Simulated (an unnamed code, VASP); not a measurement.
# SiC in two plane-wave programs, part 2 of 3

Aim: how closely do two programs agree when they are given the same cell, functional and k mesh? The cell is generated by rule, not measured, and may not be a known phase. The cell is taken from a series of runs on this material, whose earlier steps may have relaxed, scaled, displaced or heated it; both programs get it as it stands.

VASP 6.6.1 and the unnamed code.

So far: Starting point; VASP: zone-centre phonons, LDA.

### Step 2. VASP: zone-centre phonons, LDA (continued)

Level of this step: LDA; plane waves and PAW (Si, C); invented cell (VASP).

OUTCAR, selected parts (step 2):

```text
ion  position               nearest neighbor table
   1  0.000  0.000  0.899-  12 1.88  12 1.88   2 2.60   2 2.60
   2  0.500  0.000  0.023-   1 2.60   1 2.60   3 2.63   3 2.63
   3  0.500  0.500  0.147-   4 2.58   4 2.58   2 2.63   2 2.63
   4  0.000  0.500  0.270-   3 2.58   3 2.58   5 2.63   5 2.63
   5  0.000  0.000  0.393-   6 2.60   6 2.60   4 2.63   4 2.63
   6  0.500  0.000  0.517-   7 1.88   7 1.88   5 2.60   5 2.60
   7  0.500  0.500  0.590-   8 1.51   8 1.51   6 1.88   6 1.88
   8  0.000  0.500  0.636-   7 1.51   7 1.51   9 1.60   9 1.60
   9  0.000  0.000  0.685-  10 1.52  10 1.52   8 1.60   8 1.60
  10  0.500  0.000  0.732-   9 1.52   9 1.52  11 1.60  11 1.60
  11  0.500  0.500  0.781-  12 1.51  12 1.51  10 1.60  10 1.60
  12  0.000  0.500  0.826-  11 1.51  11 1.51   1 1.88   1 1.88

  LATTYP: Found a simple orthorhombic cell.
 ALAT       =     2.5120459881
 B/A-ratio  =     1.0493951795
 C/A-ratio  =     7.3128115352

 Subroutine GETGRP returns: Found  8 space group operations
 (whereof  4 operations were pure point group operations)

The static configuration has the point symmetry C_2v.
 The point group associated with its full space group is D_2h.

 Found     50 irreducible k-points:

   k-points           NKPTS =     50   k-points in BZ     NKDIM =     50   number of bands    NBANDS=     36

   dimension x,y,z NGX =    20 NGY =   24 NGZ =  150
   dimension x,y,z NGXF=    40 NGYF=   48 NGZF=  300

   ENCUT  =  600.0 eV  44.10 Ry    6.64 a.u.   5.02  5.27 36.69*2*pi/ulx,y,z

   NELECT =      48.0000    total number of electrons

 k-points in reciprocal lattice and weights: Automatic mesh
   0.00000000  0.00000000  0.00000000       0.005
   0.12500000  0.00000000  0.00000000       0.010
   0.25000000  0.00000000  0.00000000       0.010
   0.37500000  0.00000000  0.00000000       0.010
   0.50000000  0.00000000  0.00000000       0.005
   0.00000000  0.12500000  0.00000000       0.010
   0.12500000  0.12500000  0.00000000       0.021
   0.25000000  0.12500000  0.00000000       0.021
   0.37500000  0.12500000  0.00000000       0.021
[...]
0.37500000  0.50000000  0.33333333       0.021
   0.50000000  0.50000000  0.33333333       0.010

 average (electrostatic) potential at core
       1 -81.3397       2 -81.5300       3 -81.3177       4 -81.3177       5 -81.5300
       6 -81.3397       7 -49.3144       8 -50.2319       9 -50.0367      10 -50.0367
      11 -50.2319      12 -49.3144

 Eigenvectors and eigenvalues of the dynamical matrix
 ----------------------------------------------------

   1 f  =   37.670335 THz   236.689695 2PiTHz 1256.547121 cm-1   155.791917 meV
             X         Y         Z           dx          dy          dz
      0.000000  0.000000 16.521200     0.008287   -0.000000   -0.000000
      1.256023  0.000000  0.427401    -0.000264    0.000000    0.000000
      1.256023  1.318064  2.698706     0.000653   -0.000000    0.000000
      0.000000  1.318064  4.955510    -0.000653   -0.000000   -0.000000
      0.000000  0.000000  7.226815     0.000264   -0.000000    0.000000
      1.256023  0.000000  9.503135    -0.008287   -0.000000   -0.000000
      1.256023  1.318064 10.842596     0.213469    0.000000   -0.000000
      0.000000  1.318064 11.679703    -0.380718    0.000000    0.000000
      0.000000  0.000000 12.580741     0.556251   -0.000000    0.000000
      1.256023  0.000000 13.443594    -0.556251   -0.000000   -0.000000
      1.256023  1.318064 14.344632     0.380718    0.000000    0.000000
      0.000000  1.318064 15.181739    -0.213469    0.000000    0.000000

   2 f  =   36.510863 THz   229.404517 2PiTHz 1217.871293 cm-1   150.996728 meV
             X         Y         Z           dx          dy          dz
      0.000000  0.000000 16.521200     0.000000   -0.000000    0.001855
      1.256023  0.000000  0.427401    -0.000000   -0.000000   -0.000468
      1.256023  1.318064  2.698706    -0.000000   -0.000000    0.002750
      0.000000  1.318064  4.955510    -0.000000    0.000000   -0.002750
      0.000000  0.000000  7.226815    -0.000000    0.000000    0.000468
      1.256023  0.000000  9.503135     0.000000   -0.000000   -0.001855
      1.256023  1.318064 10.842596    -0.000000   -0.000000   -0.094352
      0.000000  1.318064 11.679703     0.000000    0.000000   -0.080260
      0.000000  0.000000 12.580741    -0.000000    0.000000    0.696164
      1.256023  0.000000 13.443594     0.000000   -0.000000   -0.696164
      1.256023  1.318064 14.344632     0.000000    0.000000    0.080260
      0.000000  1.318064 15.181739    -0.000000    0.000000    0.094352

   3 f  =   35.468285 THz   222.853810 2PiTHz 1183.094653 cm-1   146.684976 meV
             X         Y         Z           dx          dy          dz
      0.000000  0.000000 16.521200    -0.000000    0.000000   -0.001900
      1.256023  0.000000  0.427401     0.000000    0.000000    0.004537
      1.256023  1.318064  2.698706     0.000000    0.000000   -0.001288
      0.000000  1.318064  4.955510     0.000000   -0.000000   -0.001288
      0.000000  0.000000  7.226815     0.000000   -0.000000    0.004537
      1.256023  0.000000  9.503135    -0.000000    0.000000   -0.001900
      1.256023  1.318064 10.842596     0.000000    0.000000    0.336046
      0.000000  1.318064 11.679703    -0.000000   -0.000000   -0.575187
      0.000000  0.000000 12.580741     0.000000   -0.000000    0.237080
      1.256023  0.000000 13.443594     0.000000    0.000000    0.237080
      1.256023  1.318064 14.344632    -0.000000   -0.000000   -0.575187
      0.000000  1.318064 15.181739     0.000000   -0.000000    0.336046

   4 f  =   35.455935 THz   222.776207 2PiTHz 1182.682673 cm-1   146.633897 meV
             X         Y         Z           dx          dy          dz
      0.000000  0.000000 16.521200     0.013530   -0.000000   -0.000000
      1.256023  0.000000  0.427401    -0.000931   -0.000000    0.000000
      1.256023  1.318064  2.698706    -0.000250    0.000000   -0.000000
      0.000000  1.318064  4.955510    -0.000250    0.000000   -0.000000
      0.000000  0.000000  7.226815    -0.000931    0.000000    0.000000
      1.256023  0.000000  9.503135     0.013530    0.000000   -0.000000
      1.256023  1.318064 10.842596    -0.442912   -0.000000    0.000000
      0.000000  1.318064 11.679703     0.538928    0.000000   -0.000000
      0.000000  0.000000 12.580741    -0.114901   -0.000000    0.000000
      1.256023  0.000000 13.443594    -0.114901   -0.000000    0.000000
      1.256023  1.318064 14.344632     0.538928    0.000000   -0.000000
      0.000000  1.318064 15.181739    -0.442912    0.000000    0.000000

   5 f  =   34.549048 THz   217.078069 2PiTHz 1152.432184 cm-1   142.883316 meV
             X         Y         Z           dx          dy          dz
      0.000000  0.000000 16.521200     0.000000    0.000000   -0.023851
      1.256023  0.000000  0.427401     0.000000   -0.000000    0.003834
      1.256023  1.318064  2.698706     0.000000    0.000000    0.001245
      0.000000  1.318064  4.955510    -0.000000    0.000000   -0.001245
      0.000000  0.000000  7.226815     0.000000   -0.000000   -0.003834
      1.256023  0.000000  9.503135    -0.000000   -0.000000    0.023851
      1.256023  1.318064 10.842596     0.000000    0.000000   -0.458991
      0.000000  1.318064 11.679703    -0.000000    0.000000    0.537347
      0.000000  0.000000 12.580741    -0.000000   -0.000000   -0.000196
      1.256023  0.000000 13.443594     0.000000    0.000000    0.000196
      1.256023  1.318064 14.344632    -0.000000   -0.000000   -0.537347
      0.000000  1.318064 15.181739    -0.000000   -0.000000    0.458991

   6 f  =   34.036509 THz   213.857694 2PiTHz 1135.335738 cm-1   140.763628 meV
             X         Y         Z           dx          dy          dz
      0.000000  0.000000 16.521200     0.011730    0.000000   -0.000000
      1.256023  0.000000  0.427401    -0.000664    0.000000   -0.000000
      1.256023  1.318064  2.698706     0.000693   -0.000000    0.000000
      0.000000  1.318064  4.955510    -0.000693   -0.000000    0.000000
      0.000000  0.000000  7.226815     0.000664    0.000000    0.000000
      1.256023  0.000000  9.503135    -0.011730   -0.000000   -0.000000
      1.256023  1.318064 10.842596     0.418546    0.000000    0.000000
      0.000000  1.318064 11.679703    -0.382342   -0.000000   -0.000000
      0.000000  0.000000 12.580741    -0.422488   -0.000000   -0.000000
      1.256023  0.000000 13.443594     0.422488    0.000000    0.000000
      1.256023  1.318064 14.344632     0.382342   -0.000000    0.000000
      0.000000  1.318064 15.181739    -0.418546    0.000000   -0.000000

   7 f  =   29.110861 THz   182.908937 2PiTHz  971.033818 cm-1   120.392795 meV
             X         Y         Z           dx          dy          dz
      0.000000  0.000000 16.521200     0.000000    0.015787    0.000000
      1.256023  0.000000  0.427401    -0.000000    0.002042    0.000000
      1.256023  1.318064  2.698706     0.000000    0.000208    0.000000
      0.000000  1.318064  4.955510    -0.000000   -0.000208   -0.000000
      0.000000  0.000000  7.226815    -0.000000   -0.002042    0.000000
      1.256023  0.000000  9.503135    -0.000000   -0.015787    0.000000
      1.256023  1.318064 10.842596    -0.000000   -0.050492   -0.000000
      0.000000  1.318064 11.679703    -0.000000    0.308924   -0.000000
      0.000000  0.000000 12.580741    -0.000000   -0.633848    0.000000
      1.256023  0.000000 13.443594     0.000000    0.633848    0.000000
      1.256023  1.318064 14.344632     0.000000   -0.308924   -0.000000
      0.000000  1.318064 15.181739    -0.000000    0.050492   -0.000000

   8 f  =   28.675592 THz   180.174060 2PiTHz  956.514798 cm-1   118.592667 meV
             X         Y         Z           dx          dy          dz
      0.000000  0.000000 16.521200    -0.000000    0.000000   -0.111374
      1.256023  0.000000  0.427401     0.000000    0.000000    0.012403
      1.256023  1.318064  2.698706    -0.000000    0.000000   -0.002648
      0.000000  1.318064  4.955510     0.000000   -0.000000   -0.002648
      0.000000  0.000000  7.226815     0.000000   -0.000000    0.012403
      1.256023  0.000000  9.503135    -0.000000   -0.000000   -0.111374
      1.256023  1.318064 10.842596     0.000000   -0.000000    0.510908
      0.000000  1.318064 11.679703    -0.000000    0.000000    0.107953
      0.000000  0.000000 12.580741    -0.000000   -0.000000   -0.463415
    [... 421 further lines ...]
      1.256023  1.318064 14.344632    -0.005991    0.000000   -0.000000
      0.000000  1.318064 15.181739    -0.006519    0.000000   -0.000000

 ELASTIC MODULI CONTR FROM IONIC RELAXATION (kBar)
 Direction    XX          YY          ZZ          XY          YZ          ZX
 --------------------------------------------------------------------------------
 XX         -88.7803    184.1100    -99.5292      0.0000      0.0000     -0.0000
 YY         184.1100  -1105.4018   -528.8124      0.0000      0.0000     -0.0000
 ZZ         -99.5292   -528.8124  -1239.8866      0.0000      0.0000     -0.0000
 XY           0.0000      0.0000      0.0000      0.0000      0.0000      0.0000
 YZ           0.0000      0.0000      0.0000      0.0000  -1767.4539     -0.0000
 ZX          -0.0000     -0.0000     -0.0000      0.0000     -0.0000  -2665.0386
 --------------------------------------------------------------------------------
```

Energies printed during the response cycles are not total energies of the cell.

(Continued in part 3 of 3.)

[Lines on the potential files, build, host, timing and source positions are cut from VASP's logs without a mark.]

[Logs are printed without paths, hosts, clocks, repeated set-up lines and the standing remarks that a program may print on its own settings, such as how far it seeks lower states.]

[Hosts, paths, dates, database ids (printed as entryN), source tags and the programs' standing remarks are cut or masked in the printed files.]

[VASP runs that did not converge can be left out without a line of their own.]
